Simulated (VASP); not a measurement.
# Si (Fd-3m) in VASP: further runs

Runs on Si. Level: PBE. Tasks: single point, relaxation of cell and atoms.

Program: VASP 6.6.1. These are calculated values, not measurements. Logs are shortened: lines on timing, memory, paths and dates and some standing lists are left out, and cuts for length are marked.

**1. The cell of the first run**

The structure is cubic, space group Fd-3m (No. 227). The conventional cell has a = 5.470 Å, b = 5.470 Å, c = 5.470 Å, α = 90.00°, β = 90.00°, γ = 90.00°. Si (site symmetry -43m) has 4 Si at 2.37 Å within 3.1 Å.

**2. Single point, PBE**

File INCAR:

```
PREC = Accurate ; ENCUT = 500
EDIFF = 1E-6 ; ISMEAR = -4
SIGMA = 0.02 ; LREAL = False
LASPH = True ; NELM = 120
ALGO = Normal ; ISIF = 2
LWAVE = False ; LCHARG = False
GGA = PE ; NBANDS = 11
GGA_COMPAT = False
```

File KPOINTS:

```
regular mesh
0
Gamma
  8 8 8
```

File POSCAR:

```
Si
1.0
    0.0000000000      2.7350026608      2.7350026608
    2.7350026608      0.0000000000      2.7350026608
    2.7350026608      2.7350026608      0.0000000000
Si
2
Direct
    0.7500000000      0.7500000000      0.7500000000
    0.5000000000      0.5000000000      0.5000000000
```

Potentials or basis: VASP PAW PBE potentials, release 64 (Si).

Run with:

```console
$ cat potpaw_PBE.64/Si/POTCAR > POTCAR
$ mpirun -np 1 vasp_std > vasp.out
```

OUTCAR:

```text
PREC = Accurate
   ENCUT = 500
   EDIFF = 1E-6
   ISMEAR = -4
   LREAL = False
   LASPH = True
   NELM = 120
   ISIF = 2
   GGA = PE

 ion  position               nearest neighbor table
   1  0.750  0.750  0.750-   2 2.37   2 2.37   2 2.37   2 2.37
   2  0.500  0.500  0.500-   1 2.37   1 2.37   1 2.37   1 2.37

  LATTYP: Found a face centered cubic cell.
 ALAT       =     5.4700053216

  Lattice vectors:

 A1 = (   0.0000000000,   2.7350026608,   2.7350026608)
 A2 = (   2.7350026608,   0.0000000000,   2.7350026608)
 A3 = (   2.7350026608,   2.7350026608,   0.0000000000)

Analysis of symmetry for initial positions (statically):
=====================================================================
 Subroutine PRICEL returns:
 Original cell was already a primitive cell.

 Routine SETGRP: Setting up the symmetry group for a
 face centered cubic supercell.

 Subroutine GETGRP returns: Found 48 space group operations
 (whereof 24 operations were pure point group operations)
 out of a pool of 48 trial point group operations.

The static configuration has the point symmetry T_d .
 The point group associated with its full space group is O_h .

Analysis of symmetry for dynamics (positions and initial velocities):
=====================================================================
 Subroutine PRICEL returns:
 Original cell was already a primitive cell.

 Routine SETGRP: Setting up the symmetry group for a
 face centered cubic supercell.

 Subroutine GETGRP returns: Found 48 space group operations
 (whereof 24 operations were pure point group operations)
 out of a pool of 48 trial point group operations.

The dynamic configuration has the point symmetry T_d .
 The point group associated with its full space group is O_h .

 Subroutine INISYM returns: Found 48 space group operations
 (whereof 24 operations are pure point group operations),
 and found     1 'primitive' translations

----------------------------------------------------------------------------------------

                                     Primitive cell

  volume of cell :      40.9170

  direct lattice vectors                    reciprocal lattice vectors
     0.000000000  2.735002661  2.735002661    -0.182815179  0.182815179  0.182815179
     2.735002661  0.000000000  2.735002661     0.182815179 -0.182815179  0.182815179
     2.735002661  2.735002661  0.000000000     0.182815179  0.182815179 -0.182815179

  length of vectors
     3.867877856  3.867877856  3.867877856     0.316645178  0.316645178  0.316645178

  position of ions in fractional coordinates (direct lattice)
     0.750000000  0.750000000  0.750000000
     0.500000000  0.500000000  0.500000000

  ion indices of the primitive-cell ions
   primitive index   ion index
                 1           1
                 2           2

----------------------------------------------------------------------------------------

 KPOINTS: regular mesh

Automatic generation of k-mesh.
 Grid dimensions read from file:
 generate k-points for:    8    8    8

 Generating k-lattice:

  Cartesian coordinates                     Fractional coordinates (reciprocal lattice)
    -0.022851897  0.022851897  0.022851897     0.125000000  0.000000000  0.000000000
     0.022851897 -0.022851897  0.022851897     0.000000000  0.125000000  0.000000000
     0.022851897  0.022851897 -0.022851897     0.000000000  0.000000000  0.125000000

  Length of vectors
     0.039580647  0.039580647  0.039580647

  Shift w.r.t. Gamma in fractional coordinates (k-lattice)
     0.000000000  0.000000000  0.000000000

 TETIRR: Found     76 inequivalent tetrahedra from     3072

 Subroutine IBZKPT returns following result:
 ===========================================

 Found     29 irreducible k-points:

 Following reciprocal coordinates:
            Coordinates               Weight
  0.000000  0.000000  0.000000      1.000000
  0.125000  0.000000  0.000000      8.000000
  0.250000  0.000000  0.000000      8.000000
  0.375000  0.000000  0.000000      8.000000
  0.500000  0.000000  0.000000      4.000000
  0.125000  0.125000  0.000000      6.000000
[... 16 lines left out ...]
  0.500000  0.250000  0.125000     48.000000
 -0.375000  0.250000  0.125000     24.000000
 [... further k-points ...]
   k-points           NKPTS =     29   k-points in BZ     NKDIM =     29   number of bands    NBANDS=     11
   number of dos      NEDOS =    301   number of ions     NIONS =      2
   total plane-waves  NPLWV =  21952
   dimension x,y,z NGX =    28 NGY =   28 NGZ =   28
   dimension x,y,z NGXF=    56 NGYF=   56 NGZF=   56
   ions per type =               2
   NGX,Y,Z   is equivalent  to a cutoff of  12.03, 12.03, 12.03 a.u.
   NGXF,Y,Z  is equivalent  to a cutoff of  24.07, 24.07, 24.07 a.u.
 SYSTEM =  unknown system
   PREC   = accura    normal or accurate (medium, high low for compatibility)
   ISTART =      0    job   : 0-new  1-cont  2-samecut
   ICHARG =      2    charge: 1-file 2-atom 10-const
   ISPIN  =      1    spin polarized calculation?
   LNONCOLLINEAR =      F non collinear calculations
   LSORBIT =      F    spin-orbit coupling
   LASPH  =      T    aspherical Exc in radial PAW
   ENCUT  =  500.0 eV  36.75 Ry    6.06 a.u.   7.05  7.05  7.05*2*pi/ulx,y,z
   NELM   =    120;   NELMIN=  2; NELMDL= -5     # of ELM steps
   EDIFF  = 0.1E-05   stopping-criterion for ELM
   LREAL  =      F    real-space projection
   EDIFFG = 0.1E-04   stopping-criterion for IOM
   NSW    =      0    number of steps for IOM
   IBRION =     -1    ionic relax: 0-MD 1-quasi-New 2-CG
   NFREE  =      0    steps in history (QN), initial steepest desc. (CG)
   ISIF   =      2    stress and relaxation
   ISYM   =      2    0-nonsym 1-usesym 2-fastsym
   POTIM  = 0.5000    time-step for ionic-motion
   TEBEG  =    0.0;   TEEND  =   0.0 temperature during run
   PSTRESS=    0.0 pullay stress
   NELECT =       8.0000    total number of electrons
   NUPDOWN=      -1.0000    fix difference up-down
   EMIN   =  10.00;   EMAX   =-10.00  energy-range for DOS
   EFERMI =   0.00;   METHOD = LEGACY
   ISMEAR =    -4;   SIGMA  =   0.02  broadening in eV -4-tet -1-fermi 0-gaus
   EFERMI_NEDOS =   21; number of points for ismear=-14 and -15
   IALGO  =     38    algorithm
   IMIX   =      4    mixing-type and parameters
     AMIX     =   0.40;   BMIX     =  1.00
     AMIX_MAG =   1.60;   BMIX_MAG =  1.00
  volume/ion in A,a.u.               =      20.46       138.06
  Fermi-wavevector in a.u.,A,eV,Ry     =   0.950175  1.795571 12.283790  0.902833
  Thomas-Fermi vector in A             =   2.078527
   LORBIT       =      0    0 simple, 1 ext, 2 COOP (PROOUT), +10 PAW based schemes
   GGA     = PE    functional components
   LHFCALC =     F    Hartree Fock is set to
   AEXX    =    0.0000 exact exchange contribution
   IVDW    =     0    specifies the selected vdW correction
   LEPSILON=     F    determine dielectric tensor
   LRPA    =     F    only Hartree local field effects (RPA)
 non-spin polarized calculation
 Fermi weights with tetrahedron method witout Bloechl corrections
  energy-cutoff  :      500.00
  volume of cell :       40.92
 maximum number of plane-waves:      1056
   NGX = 15   NGY = 15   NGZ = 15

 number of electron       8.0000000 magnetization

 Free energy of the ion-electron system (eV)
  ---------------------------------------------------
  ext. energy  EPLUGINS =         0.00000000
  ---------------------------------------------------
  free energy    TOTEN  =       -10.84606381 eV

  energy without entropy =      -10.84606381  energy(sigma->0) =      -10.84606381

 E-fermi :   5.7012     XC(G=0):  -9.3239

 val. band max:        5.6103805713   @ k =   0.0000   0.0000   0.0000
 cond. band min:       6.2614732678   @ k =   0.3750   0.3750   0.0000
 fundamental gap:      0.6510926964
 Fermi energy:         5.7012289379

 k-point     1 :       0.0000    0.0000    0.0000
  band No.  band energies     occupation
      1      -6.1998      2.00000
      2       5.6104      2.00000
      3       5.6104      2.00000
      4       5.6104      2.00000
      5       8.1665      0.00000
      6       8.1665      0.00000
      7       8.1665      0.00000
      8       8.7363      0.00000
      9      13.3186      0.00000
     10      13.3186      0.00000
     11      13.4847      0.00000

 k-point     2 :       0.1250    0.0000    0.0000
  band No.  band energies     occupation
      1      -5.9994      2.00000
      2       4.0198      2.00000
      3       5.3282      2.00000
      4       5.3282      2.00000
      5       8.0511      0.00000
      6       8.5818      0.00000
      7       8.5818      0.00000
      8      10.1372      0.00000
      9      12.8460      0.00000
     10      12.8460      0.00000
     11      14.2601      0.00000

 k-point     3 :       0.2500    0.0000    0.0000
  band No.  band energies     occupation
      1      -5.4154      2.00000
      2       1.7253      2.00000
      3       4.8657      2.00000
      4       4.8657      2.00000
      5       7.5671      0.00000
      6       9.0996      0.00000
      7       9.0996      0.00000
      8      12.3558      0.00000
      9      12.7968      0.00000
     10      12.7968      0.00000
     11      14.5375      0.00000

 k-point     4 :       0.3750    0.0000    0.0000
  band No.  band energies     occupation
      1      -4.5415      2.00000
      2      -0.2580      2.00000
      3       4.5431      2.00000
      4       4.5431      2.00000
      5       7.2025      0.00000
      6       9.0631      0.00000
      7       9.0631      0.00000
      8      13.4459      0.00000
      9      14.1478      0.00000
     10      14.1478      0.00000
     11      15.1166      0.00000

 k-point     5 :       0.5000    0.0000    0.0000
  band No.  band energies     occupation
      1      -3.9227      2.00000
      2      -1.2552      2.00000
      3       4.4325      2.00000
      4       4.4325      2.00000
      5       7.0744      0.00000
      6       8.9597      0.00000
      7       8.9597      0.00000
      8      13.3110      0.00000
      9      16.1034      0.00000
     10      16.1034      0.00000
     11      16.7865      0.00000
[... 211 lines left out ...]
 k-point    21 :       0.5000    0.5000    0.0000
  band No.  band energies     occupation
      1      -2.1337      2.00000
      2      -2.1337      2.00000
      3       2.8179      2.00000
      4       2.8179      2.00000
      5       6.3628      0.00000
      6       6.3628      0.00000
      7      15.5408      0.00000
      8      15.5408      0.00000
      9      16.5152      0.00000
     10      16.5152      0.00000
     11      18.0503      0.00000

 k-point    22 :       0.3750    0.2500    0.1250
  band No.  band energies     occupation
      1      -4.8957      2.00000
      2       1.3428      2.00000
      3       2.9600      2.00000
      4       4.2110      2.00000
      5       8.0531      0.00000
      6       9.4349      0.00000
      7       9.8134      0.00000
      8      11.0492      0.00000
      9      13.3208      0.00000
     10      15.7112      0.00000
     11      16.5709      0.00000

 k-point    23 :       0.5000    0.2500    0.1250
  band No.  band energies     occupation
      1      -4.0268      2.00000
      2      -0.1758      2.00000
      3       2.3562      2.00000
      4       3.7240      2.00000
      5       8.4741      0.00000
      6       9.1392      0.00000
      7      10.5866      0.00000
      8      11.4869      0.00000
      9      14.5384      0.00000
     10      15.2338      0.00000
     11      17.5097      0.00000

 k-point    24 :      -0.3750    0.2500    0.1250
  band No.  band energies     occupation
      1      -3.3932      2.00000
      2      -1.0946      2.00000
      3       2.2248      2.00000
      4       3.5012      2.00000
      5       8.6326      0.00000
      6       8.7569      0.00000
      7      11.4551      0.00000
      8      12.6749      0.00000
      9      12.9147      0.00000
     10      16.1158      0.00000
     11      17.1592      0.00000

 [... further k-points ...]

------------------------ aborting loop because EDIFF is reached ----------------------------------------

  FORCE on cell =-STRESS in cart. coord.  units (eV):
  Direction    XX          YY          ZZ          XY          YZ          ZX
  --------------------------------------------------------------------------------------
  -------------------------------------------------------------------------------------
  Total       -0.0154962     -0.0154962     -0.0154962     -0.0000000      0.0000000     -0.0000000
  in kB       -0.6067819     -0.6067819     -0.6067819     -0.0000000      0.0000000     -0.0000000
  external PRESSURE =      -0.6067819 kB  Pullay stress =       0.0000000 kB

 VOLUME and BASIS-vectors are now :
 -----------------------------------------------------------------------------
  energy-cutoff  :      500.00
  volume of cell :       40.92
      direct lattice vectors                 reciprocal lattice vectors
     0.000000000  2.735002661  2.735002661    -0.182815179  0.182815179  0.182815179
     2.735002661  0.000000000  2.735002661     0.182815179 -0.182815179  0.182815179
     2.735002661  2.735002661  0.000000000     0.182815179  0.182815179 -0.182815179

 POSITION                                       TOTAL-FORCE (eV/Angst)
 -----------------------------------------------------------------------------------
      4.10250      4.10250      4.10250        -0.000000     -0.000000     -0.000000
      2.73500      2.73500      2.73500         0.000000      0.000000      0.000000
 -----------------------------------------------------------------------------------
    total drift:                                0.000000      0.000000     -0.000000

  FREE ENERGIE OF THE ION-ELECTRON SYSTEM (eV)
  ---------------------------------------------------
  free  energy   TOTEN  =       -10.8460638114 eV

  energy  without entropy=      -10.8460638114  energy(sigma->0) =      -10.84606381
```

It took 4.2 s on 1 thread of Intel Xeon 6975P-C (Granite Rapids), shared host; peak memory 0.14 GiB.

What came out:

```
Free energy            : -10.8461 eV
Pressure               : -0.1 GPa
Band gap on the k mesh : 0.65 eV, indirect (least direct gap 2.56 eV)
```

Levels at points of the mesh, in eV from the valence-band top:
| k point | band 1 | band 2 | band 3 | band 4 | band 5 | band 6 | band 7 | band 8 |
| --- | --- | --- | --- | --- | --- | --- | --- | --- |
| (0.00, 0.00, 0.00) | -11.81 | 0.00 | 0.00 | 0.00 | 2.56 | 2.56 | 2.56 | 3.13 |
| (0.50, 0.00, 0.00) | -9.53 | -6.87 | -1.18 | -1.18 | 1.46 | 3.35 | 3.35 | 7.70 |
| (0.50, 0.50, 0.00) | -7.74 | -7.74 | -2.79 | -2.79 | 0.75 | 0.75 | 9.93 | 9.93 |

A k mesh can miss the band edges. PBE gaps usually lie below the measured ones, often by a third to a half.

(Part 1 of 2 ends here.)
